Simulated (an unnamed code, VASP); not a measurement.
**MgCr in two plane-wave programs**

Wanted: the spread between two codes on one cell, functional and k mesh. The cell is taken from a series of runs on this material, whose earlier steps may have relaxed, scaled, displaced or heated it; both programs get it as it stands.

Method: plane waves, with VASP 6.6.1 beside it; PBEsol, in the unnamed code.

### Step 1. Starting point

The structure is cubic, space group Pm-3m (No. 221). Conventional cell: a = 3.281 Å, b = 3.281 Å, c = 3.281 Å, α = 90.00°, β = 90.00°, γ = 90.00°. Nearest to Cr lie 8 Mg at 2.84 Å. Mg has 8 Cr at 2.84 Å nearest. Farther neighbours are not listed.

### Step 2. VASP: relaxation of cell and atoms, PBEsol

The relaxed volume is the usual yardstick between codes: in a stiff, nearly cubic crystal its relative difference is about their pressure difference at one cell divided by the bulk modulus.

Lines of VASP's logs that name or quote its potential files are left out.

INCAR

```
SYSTEM = MgCr
ALGO = Normal ; EDIFF = 1E-6
EDIFFG = -0.015 ; ENCUT = 600
GGA = PS ; IBRION = 2
ISIF = 3 ; ISMEAR = -1
ISPIN = 2 ; LASPH = .TRUE.
LCHARG = .FALSE. ; LMAXMIX = 4
LORBIT = 11 ; LREAL = .FALSE.
LWAVE = .FALSE. ; MAGMOM = 3 0
NELM = 150 ; NSW = 90
PREC = Accurate ; SIGMA = 0.05
```

POSCAR

```
MgCr
1.0
    3.2810000000      0.0000000000      0.0000000000
    0.0000000000      3.2810000000      0.0000000000
    0.0000000000      0.0000000000      3.2810000000
Cr Mg
1 1
Direct
    0.5000000000      0.5000000000      0.5000000000
    0.0000000000      0.0000000000      0.0000000000
```

KPOINTS

```
k-points
0
G
  8 8 8
  0 0 0
```

PAW data sets: Cr_pv and Mg (PBE family, release 64).

Launch:

```
$ mpirun -np 1 vasp_std > vasp.out
```

Numbers of over 12 decimals in the logs are rounded to 6 here.

Output:

```text
[banner, memory and clock lines left out]
POSCAR found type information on POSCAR CrMg
 POSCAR found :  2 types and       2 ions
|                                                                             |
|                                                                             |
|     You enforced a specific xc type in the INCAR file but a different       |
|     [... a line on the potential file left out ...]
|     I HOPE YOU KNOW WHAT YOU ARE DOING!                                     |
|                                                                             |

 LDA part: xc-table for (Slater+PW92), standard interpolation
 POSCAR, INCAR and KPOINTS ok, starting setup
 FFT: planning ... GRIDC
 FFT: planning ... GRID_SOFT
 FFT: planning ... GRID
 WAVECAR not read
 entering main loop
N       E                     dE             d eps       ncg     rms          rms(c)
DAV:   1     0.991000694339E+02    0.99100E+02   -0.84284E+03  1828   0.112E+03
DAV:   2    -0.966333807733E+01   -0.10876E+03   -0.10442E+03  1840   0.290E+02
DAV:   3    -0.117069091982E+02   -0.20436E+01   -0.20192E+01  2238   0.481E+01
DAV:   4    -0.117308701943E+02   -0.23961E-01   -0.23951E-01  2203   0.476E+00
DAV:   5    -0.117312653105E+02   -0.39512E-03   -0.39459E-03  2428   0.566E-01    0.110E+01
DAV:   6    -0.119705161532E+02   -0.23925E+00   -0.15661E+01  1973   0.474E+01    0.159E+01
DAV:   7    -0.104520193750E+02    0.15185E+01   -0.47840E+00  1935   0.278E+01    0.351E+00
DAV:   8    -0.105252496064E+02   -0.73230E-01   -0.93579E-02  2020   0.188E+00    0.144E+00
DAV:   9    -0.105385875275E+02   -0.13338E-01   -0.35402E-02  2045   0.132E+00    0.538E-01
DAV:  10    -0.105402293145E+02   -0.16418E-02   -0.52062E-03  2095   0.828E-01    0.277E-01
DAV:  11    -0.105395125621E+02    0.71675E-03   -0.53397E-04  2192   0.221E-01    0.101E-01
DAV:  12    -0.105396045396E+02   -0.91977E-04   -0.24088E-04  2132   0.156E-01    0.414E-02
DAV:  13    -0.105396204252E+02   -0.15886E-04   -0.23518E-05  2150   0.421E-02    0.156E-02
DAV:  14    -0.105396189927E+02    0.14325E-05   -0.36868E-06  2068   0.179E-02    0.699E-03
DAV:  15    -0.105396187981E+02    0.19461E-06   -0.79524E-07  1299   0.771E-03
   1 F= -.10539619E+02 E0= -.10533910E+02  d E =-.105396E+02  mag=     3.7557
       N       E                     dE             d eps       ncg     rms          rms(c)
DAV:   1    -0.105470099439E+02   -0.73910E-02   -0.73833E-02  1865   0.395E+00    0.860E-01
DAV:   2    -0.105439339761E+02    0.30760E-02   -0.67472E-02  1936   0.320E+00    0.104E+00
DAV:   3    -0.105397927484E+02    0.41412E-02   -0.12768E-02  1916   0.145E+00    0.102E-01
DAV:   4    -0.105397286292E+02    0.64119E-04   -0.32562E-04  1930   0.152E-01    0.550E-02
DAV:   5    -0.105396936016E+02    0.35028E-04   -0.34208E-05  1970   0.413E-02    0.210E-02
DAV:   6    -0.105396922270E+02    0.13746E-05   -0.82583E-06  2166   0.283E-02    0.436E-03
DAV:   7    -0.105396923395E+02   -0.11249E-06   -0.41866E-07   983   0.788E-03
   2 F= -.10539692E+02 E0= -.10533895E+02  d E =-.735414E-04  mag=     3.7470
[... lines that VASP prints between these steps are left out, but for these:]
 reached required accuracy - stopping structural energy minimisation
```

OUTCAR, selected parts (step 2):

```text
 ion  position               nearest neighbor table
   1  0.500  0.500  0.500-   2 2.84   2 2.84   2 2.84   2 2.84   2 2.84   2 2.84   2 2.84   2 2.84

   2  0.000  0.000  0.000-   1 2.84   1 2.84   1 2.84   1 2.84   1 2.84   1 2.84   1 2.84   1 2.84

The overall configuration has the point symmetry O_h .

----------------------------------------------------------------------------------------

  volume of cell :      35.3198

  direct lattice vectors                    reciprocal lattice vectors
     3.281000000  0.000000000  0.000000000     0.304785126  0.000000000  0.000000000
     0.000000000  3.281000000  0.000000000     0.000000000  0.304785126  0.000000000
     0.000000000  0.000000000  3.281000000     0.000000000  0.000000000  0.304785126

 Following reciprocal coordinates:
            Coordinates               Weight
  0.000000  0.000000  0.000000      1.000000
  0.125000  0.000000  0.000000      6.000000
  0.250000  0.000000  0.000000      6.000000
  0.375000  0.000000  0.000000      6.000000
  0.500000  0.000000  0.000000      3.000000
  0.125000  0.125000  0.000000     12.000000
  0.250000  0.125000  0.000000     24.000000
  0.375000  0.125000  0.000000     24.000000
  0.500000  0.125000  0.000000     12.000000
  0.250000  0.250000  0.000000     12.000000
  0.375000  0.250000  0.000000     24.000000
  0.500000  0.250000  0.000000     12.000000
  0.375000  0.375000  0.000000     12.000000
  0.500000  0.375000  0.000000     12.000000
  0.500000  0.500000  0.000000      3.000000
  0.125000  0.125000  0.125000      8.000000
[...]
3     -35.5143      1.00000
      4       0.9875      1.00000
      5       3.7455      1.00000
      6       5.3248      0.00007
      7       6.1218      0.00000
      8       6.7299      0.00000
      9       7.0894      0.00000
     10       8.2866      0.00000
     11      10.5321      0.00000
     12      12.8852      0.00000
     13      15.2016      0.00000

 k-point    12 :       0.5000    0.2500    0.0000
  band No.  band energies     occupation
      1     -35.5578      1.00000
      2     -35.5355      1.00000
      3     -35.5138      1.00000
      4       2.1761      1.00000
      5       2.4549      1.00000
      6       5.7673      0.00000
      7       5.8011      0.00000
      8       6.6289      0.00000
      9       7.1109      0.00000
     10       8.0830      0.00000
     11      11.2323      0.00000
     12      11.8932      0.00000
     13      15.7269      0.00000

 k-point    13 :       0.3750    0.3750    0.0000
  band No.  band energies     occupation
      1     -35.5505      1.00000
      2     -35.5501      1.00000
      3     -35.5131      1.00000
      4       1.9085      1.00000
      5       4.1399      1.00000
      6       4.7468      0.87611
      7       5.8945      0.00000
      8       6.7802      0.00000
      9       6.8391      0.00000
     10       8.1289      0.00000
     11       9.7682      0.00000
     12      11.6679      0.00000
     13      15.7270      0.00000

 k-point    14 :       0.5000    0.3750    0.0000
  band No.  band energies     occupation
      1     -35.5562      1.00000
      2     -35.5497      1.00000
      3     -35.5126      1.00000
      4       2.7520      1.00000
      5       3.4809      1.00000
      6       5.1148      0.00448
      7       5.5295      0.00000
      8       6.7051      0.00000
      9       6.8408      0.00000
     10       7.9799      0.00000
     11       9.7147      0.00000
     12      11.1182      0.00000
     13      15.7271      0.00000

 [... further k-points ...]

------------------------ aborting loop because EDIFF is reached ----------------------------------------

  FORCE on cell =-STRESS in cart. coord.  units (eV):
  Direction    XX          YY          ZZ          XY          YZ          ZX
  --------------------------------------------------------------------------------------
  augment    90.06086    90.06086    90.06086    -0.00000    -0.00000     0.00000
  -------------------------------------------------------------------------------------
  Total        0.0104638      0.0104638      0.0104638      0.0000000     -0.0000000     -0.0000000
  in kB        0.4767422      0.4767422      0.4767422      0.0000000     -0.0000000     -0.0000000
  external PRESSURE =       0.4767422 kB  Pullay stress =       0.0000000 kB

 VOLUME and BASIS-vectors are now :
 -----------------------------------------------------------------------------
  energy-cutoff  :      600.00
  volume of cell :       35.17
      direct lattice vectors                 reciprocal lattice vectors
     3.276208087  0.000000000 -0.000000000     0.305230917  0.000000000 -0.000000000
    -0.000000000  3.276208087 -0.000000000     0.000000000  0.305230917  0.000000000
     0.000000000 -0.000000000  3.276208087     0.000000000  0.000000000  0.305230917

 POSITION                                       TOTAL-FORCE (eV/Angst)
 -----------------------------------------------------------------------------------
      1.63810      1.63810      1.63810        -0.000000     -0.000000      0.000000
      0.00000      0.00000      0.00000         0.000000      0.000000      0.000000
 -----------------------------------------------------------------------------------
    total drift:                                0.000000      0.000000      0.000000

  FREE ENERGIE OF THE ION-ELECTRON SYSTEM (eV)
  ---------------------------------------------------
  free  energy   TOTEN  =       -10.5396923395 eV

  energy  without entropy=      -10.5280975066  energy(sigma->0) =      -10.53389492

 reached required accuracy - stopping structural energy minimisation

 total charge
# of ion       s       p       d       tot
------------------------------------------
    1        0.292   6.178   4.093  10.563
    2        0.222   0.171   0.023   0.416
--------------------------------------------------
tot          0.514   6.349   4.116  10.979

 magnetization (x)
# of ion       s       p       d       tot
------------------------------------------
    1        0.022   0.034   3.336   3.392
    2       -0.025  -0.004   0.009  -0.020
--------------------------------------------------
tot         -0.003   0.030   3.345   3.372

[... 10 further parts left out ...]
```

CONTCAR:

```
MgCr
   1.00000000000000
     3.2762080868651280    0.0000000000000000   -0.0000000000000000
    -0.0000000000000000    3.2762080868651280   -0.0000000000000000
     0.0000000000000000   -0.0000000000000000    3.2762080868651280
  Cr              Mg
     1     1
Direct
     0.5000000000000000    0.5000000000000000    0.5000000000000000
     0.0000000000000000    0.0000000000000000    0.0000000000000000
```

### Step 3. The unnamed code: relaxation of cell and atoms, PBEsol

The unnamed code runs on its PAW soft_1 files.

The same cell, functional, mesh and smearing now go to the unnamed code, which takes its cutoff from its data sets.

input.yaml

```yaml
crystal:
  lattice:
    - [3.281, 0.0, 0.0]
    - [0.0, 3.281, 0.0]
    - [0.0, 0.0, 3.281]
  atoms:
    - { symbol: Cr, position: [0.5, 0.5, 0.5], spin: 3.0 }
    - { symbol: Mg, position: [0.0, 0.0, 0.0] }
magnetization:
  spin_polarized: true
kpoints:
  mp_grid: { grid: [8, 8, 8] }
scf:
  occupations: { method: fermi_dirac, width: 0.05 }
hamiltonian:
  xc: pbesol
  pseudopotentials: { kind: paw, paw: { folder: soft_1 }, xc_functional: pbe }
relax:
  f_tol: 0.015
  max_steps: 70
  cell: {}
output:
  forces: true
  stress: true
```

Launch:

```
$ dft run input.yaml --threads 4 --pin off --max-ram 8192MiB --backend cpu --events-out ev --progress --plain --runs-dir out
```

Output:

```text
Engine: dft, x86_64-unknown-linux-gnu
Pseudopotentials: kind: paw
Pseudopotential: Cr, paw, valence charge 14, recommended cutoff 420 eV (normal), soft_1/Cr.paw
Pseudopotential: Mg, paw, valence charge 10, recommended cutoff 420 eV (normal), soft_1/Mg.paw
Functional definition: PBEsol
  exchange = pbesol_x
  correlation = pbesol_c
Crystal: 2 atoms, lattice volume = 35.320 Å³
Basis set: ecut = 420 eV, 739 PW (Γ), exchange–correlation on 48×48×48 points (8 copies of the dense FFT grid, shifted against one another)
Bands: 18, of which v1, the nominal top of the filled ones, is band 12 counted from 1 (11 counted from 0)
Symmetry: 48 space group operations
Space group: Pm-3m (ITA 221), of the structure as read, at distance tolerance 3.3e-5 Å
Magnetic group: BNS 221.92 (UNI 1594), of the structure as read, at distance tolerance 3.3e-5 Å
k-points: 35 of 512
Non-local potential: Cr, projectors of the file, l = 0: 3, l = 1: 2, l = 2: 3, l = 3: 1
Non-local potential: Mg, projectors of the file, l = 0: 3, l = 1: 2, l = 2: 1
PAW form: soft (Blöchl's): semilocal exchange-correlation on the pseudo side does not see the compensation charge
PAW frozen core: Cr, regenerated for the run's functional, and the local potential with it (the file was generated under x = pbe(κ = 0.804, μ = 0.219515), c = pbe(β = 0.066725))
PAW frozen core: Mg, regenerated for the run's functional, and the local potential with it (the file was generated under x = pbe(κ = 0.804, μ = 0.219515), c = pbe(β = 0.066725))
PAW one-centre angular grid: Cr, 590 points (default); XC on 64 Gauss nodes
PAW one-centre angular grid: Mg, 110 points (default); XC on 64 Gauss nodes
Initial density: superposition of atomic densities (chi_scale 0.1, normalization cell)
Starting moments: Σ|m| = 3 μB on 1 of 2 sites
Initial wavefunctions: pseudopotential atomic-orbital guess
Functional: x = pbesol(κ = 0.804, μ = 0.123457), c = pbesol(β = 0.046)
SCF iter   1: F=—  HF=-5260.104551 eV  |F-HF|=—  |Δ(HF+E_count)|=         —  Δρ=5.43e-2 (↑5.43e-2 ↓4.87e-2)  dr2=4.00e0  dr2_m=2.05e-2  M=3.030 μB ∫|m|=3.056 μB  β_m=0.30  ethr=3.10e-3  ⟨swp⟩=5.7  Hψ=6045  notcnv=0
Mixer restart at iter 1: flushing history
preconditioner: auto → none  [metal: Δε(μ)=0.005 eV  Ē_g=6.203 eV  σ=0.050 eV  W_gap=0.02  n_scr=6 (ndim 8)  ℏωp=17.7 eV  f_vac=0.000  D(μ)=3.31/eV (n_scr^D=32)  sad-step TF]
SCF iter   2: F=—  HF=-5259.788123 eV  |F-HF|=—  |Δ(HF+E_count)|=   3.16e-1  Δρ=3.36e-2 (↑1.75e-2 ↓3.36e-2)  dr2=9.84e-1  dr2_m=5.57e-2  M=3.168 μB ∫|m|=3.194 μB  β_m=0.42  ethr=3.10e-3  ⟨swp⟩=2.1  Hψ=2700  notcnv=0  defer=53
SCF iter   3: F=—  HF=-5259.654559 eV  |F-HF|=—  |Δ(HF+E_count)|=   1.34e-1  Δρ=2.59e-2 (↑2.59e-2 ↓1.65e-2)  dr2=3.88e-2  dr2_m=1.32e-1  M=3.394 μB ∫|m|=3.423 μB  β_m=0.71  ethr=3.10e-3  ⟨swp⟩=2.1  Hψ=1959  notcnv=0  defer=54
SCF iter   4: F=—  HF=-5259.816905 eV  |F-HF|=—  |Δ(HF+E_count)|=         —  Δρ=2.31e-2 (↑2.31e-2 ↓1.52e-2)  dr2=1.90e-2  dr2_m=1.17e-1  M=3.745 μB ∫|m|=3.801 μB  β_m=0.71  ethr=1.62e-4  ⟨swp⟩=2.1  Hψ=2643  notcnv=0  defer=55
Mixer restart at iter 4: flushing history
SCF iter   5: F=—  HF=-5259.803014 eV  |F-HF|=—  |Δ(HF+E_count)|=   1.39e-2  Δρ=7.13e-3 (↑7.13e-3 ↓6.81e-3)  dr2=6.68e-2  dr2_m=4.07e-4  M=3.694 μB ∫|m|=3.753 μB  β_m=0.65  ethr=7.93e-5  ⟨swp⟩=2.2  Hψ=2418  notcnv=0  defer=55
SCF iter   6: F=—  HF=-5259.809065 eV  |F-HF|=—  |Δ(HF+E_count)|=   6.05e-3  Δρ=1.58e-2 (↑1.58e-2 ↓2.50e-3)  dr2=6.75e-2  dr2_m=2.53e-2  M=3.793 μB ∫|m|=3.860 μB  β_m=0.52  ethr=7.93e-5  ⟨swp⟩=2.4  Hψ=2691  notcnv=0  defer=56
SCF iter   7: F=—  HF=-5259.794621 eV  |F-HF|=—  |Δ(HF+E_count)|=   1.44e-2  Δρ=1.19e-3 (↑1.19e-3 ↓1.90e-4)  dr2=5.19e-4  dr2_m=1.27e-4  M=3.752 μB ∫|m|=3.819 μB  β_m=0.67  ethr=7.93e-5  ⟨swp⟩=2.1  Hψ=2415  notcnv=0  defer=58
SCF iter   8: F=—  HF=-5259.794567 eV  |F-HF|=—  |Δ(HF+E_count)|=   5.46e-5  Δρ=2.01e-4 (↑2.01e-4 ↓1.36e-4)  dr2=2.23e-6  dr2_m=8.96e-6  M=3.749 μB ∫|m|=3.817 μB  β_m=0.75  ethr=2.16e-6  ⟨swp⟩=2.0  Hψ=1591  notcnv=0  defer=58
SCF iter   9: F=—  HF=-5259.794569 eV  |F-HF|=—  |Δ(HF+E_count)|=   1.91e-6  Δρ=1.66e-5 (↑1.66e-5 ↓1.45e-5)  dr2=1.21e-8  dr2_m=7.40e-8  M=3.749 μB ∫|m|=3.818 μB  β_m=0.88  ethr=9.30e-9  ⟨swp⟩=2.0  Hψ=1966  notcnv=0  defer=58
SCF iter  10: F=-5259.794569 eV  HF=-5259.794569 eV  |F-HF|=1.55e-8  |Δ(HF+E_count)|=   2.42e-7  Δρ=5.08e-6 (↑5.08e-6 ↓1.74e-6)  dr2=1.86e-8  dr2_m=1.24e-9  M=3.749 μB ∫|m|=3.818 μB  ethr=5.03e-11  ⟨swp⟩=1.8  Hψ=3918  notcnv=0
SCF 1 converged in 10 iterations: F = -5259.794569 eV  dr2 = 1.86e-8
  greatest PAW one-centre occupation: 1.000 electrons in one spin orbital (limit 2), on the Cr atom at site 0 (counted from 0), in its partial waves of l = 0
relax step   1: F+E_penalty+E_count = -5259.79456879 eV  Δ(F+E_penalty+E_count) = +0.000e0 eV  max|allowed force component| = 1.614e-28 eV/Å  Δτ_max = 0.0000 Å  P = -0.287 GPa  Ω = 35.320 Å³  (10 SCF iters, dr2 threshold 1.00e-7 eV, accepted)
[...]
relax step   2: F+E_penalty+E_count = -5259.79474714 eV  Δ(F+E_penalty+E_count) = -1.783e-4 eV  max|allowed force component| = 6.755e-29 eV/Å  Δτ_max = 0.0000 Å  P = +0.034 GPa  Ω = 35.119 Å³  energy of the carried Pulay correction = +1.821e-5 eV  (7 SCF iters, dr2 threshold 2.00e-7 eV, accepted)
[...]
relax step   3: F+E_penalty+E_count = -5259.79473293 eV  Δ(F+E_penalty+E_count) = +1.421e-5 eV  max|allowed force component| = 2.935e-29 eV/Å  Δτ_max = 0.0000 Å  P = +0.033 GPa  Ω = 35.119 Å³  stress off target by 3.31e-2 GPa  SCF on the basis re-selected at this cell (its energy is not comparable with the rows above)  (6 SCF iters)
basis re-selected at this cell: Δ(F+E_penalty+E_count) = +1.421e-5 eV, ΔP = -0.001 GPa vs the last step (what re-selecting the basis moved, of the pressure what is left beyond the Pulay correction that the steps carried, after the strain that the cell walked since its last selection, with what the two solves' SCF thresholds leave and, on support functions, any second-order correction that the steps lacked; it is no m [...]
SCF converged after 6 iterations
Magnetization: 3.7380 μB (13.8690 up, 10.1310 down)
Absolute magnetization: 3.8064 μB (∫|ρ↑−ρ↓|, with the PAW one-centre terms)
Spin contamination: 0.0843 ħ² per cell (⟨S²⟩ above its minimum at these occupations)
Per-site moments (μB) at R_I (Å): [(3.389339, 1.169859), (-0.00867032, 1.169859)]
Free energy (F): -5259.794733 eV
Harris-Foulkes:  -5259.794733 eV  (|F-HF|=3.64e-12)
Internal energy: -5259.783064 eV  (E = F + TS)
E sigma→0 (E₀):  -5259.788898 eV
Entropy (-TS):   -0.011669 eV (-5.835 meV/atom)
Fermi energy:    9.573006 eV
--- Per-component energies (eV) ---
  E_band       = -575.389652
  E_kinetic    = 370.097875
  E_local      = -3128.817716  (includes V_loc(G=0)·N_el)
  E_nonlocal   = 246.507211
  E_hartree    = 1216.521198
  E_xc         = -138.785416
  E_vxc        = -177.695861  (∫ρ·V_xc dr)
  E_paw        = -1485.392490  (= ΣΔE_a)
  E_vpaw       = -318.524215  (= ΣTr[D̂ρ^β])
  E_aug_tail   = 0.000738  (compensation charges beyond the density's cutoff)
  E_ewald      = -2340.133325
  E_core_change = 0.218862  (= ΣΔE_core)
  E_smearing   = -0.011669  (= −TS)
  E_closure    = 0.000000  (closes the sum)
  Σ components = -5259.794733   (vs F -5259.794733, Δ=0.00e0)
--- Forces (eV/Å), atoms counted from 1 ---
  atom   1  Cr    -0.00000000     0.00000000     0.00000000
  atom   2  Mg    -0.00000000    -0.00000000     0.00000000
  max |Σ_I F_I| component: 5.91e-29 eV/Å
--- Stress (GPa, compression-positive) ---
        0.033126      -0.000000       0.000000
       -0.000000       0.033126      -0.000000
        0.000000      -0.000000       0.033126
  P = ⅓ Tr σ = 0.0331 GPa (0.331 kbar)
--- Relaxed structure (2 steps of the walk, 2 accepted, 1 SCFs on fresh bases) ---
  F+E_penalty+E_count = -5259.79473293 eV   max|allowed force component| = 2.935e-29 eV/Å   (the final SCF, on the basis selected at the relaxed cell)
  cell:  # Å, volume = 35.1185 Å³
    - [3.274755, 0, 0]
    - [0, 3.274755, 0.0]
    - [0, 0.0, 3.274755]
  atoms:
    - { symbol: Cr, position: [0.500000, 0.500000, 0.500000] }
    - { symbol: Mg, position: [0, 0, 0] }
```

Elapsed: 2.6 s, on 4 threads of Intel Xeon 6975P-C (Granite Rapids), shared host; peak memory 0.37 GiB.

### Step 4. Comparison

Known differences besides the potentials themselves: the data sets hold 24 valence electrons in the unnamed code (on its PAW soft_1 files) and 14 in VASP; the cutoff is 420 eV in the unnamed code and 600 eV in VASP; the unnamed code makes its cores anew for this functional, VASP keeps those of its PBE data sets; the unnamed code adds a Pulay correction to the stress that steers its cell, VASP none; site moments are counted in spheres of each program's own size. Total energies have different zeros and are not compared.

Compared:

| quantity | unnamed code | VASP | difference |
| --- | --- | --- | --- |
| volume (Å³) | 35.12 | 35.17 | -0.13 % |
| edge a after relaxation, in the typed setting (Å) | 3.275 | 3.276 | -0.04 % |
| total moment (μB) | 3.74 | 3.75 | -0.01 |
| moment on Cr1 (μB) | 3.39 | 3.39 | 0.00 |

### Step 5. What came out

```json
{"difference in volume (relaxation of cell and atoms, PBEsol)": "-0.13 %"}
```

The difference in volume is -0.13 % (relaxation of cell and atoms, PBEsol), within the 1.2 % picked in this series as the mark of a large difference, as far as the stopping tolerances let one tell. The data sets hold unlike numbers of valence electrons (24 in the unnamed code and 14 in VASP), so part of the differences may come from the potentials. How closely two codes agree says nothing of how well the functional describes the real material.

[Lines on the potential files, build, host, timing and source positions are cut from VASP's logs without a mark.]

[Logs are printed without paths, hosts, clocks, repeated set-up lines and the standing remarks that a program may print on its own settings, such as how far it seeks lower states.]

[Hosts, paths, dates, database ids (printed as entryN), source tags and the programs' standing remarks are cut or masked in the printed files.]

[VASP runs that did not converge can be left out without a line of their own.]
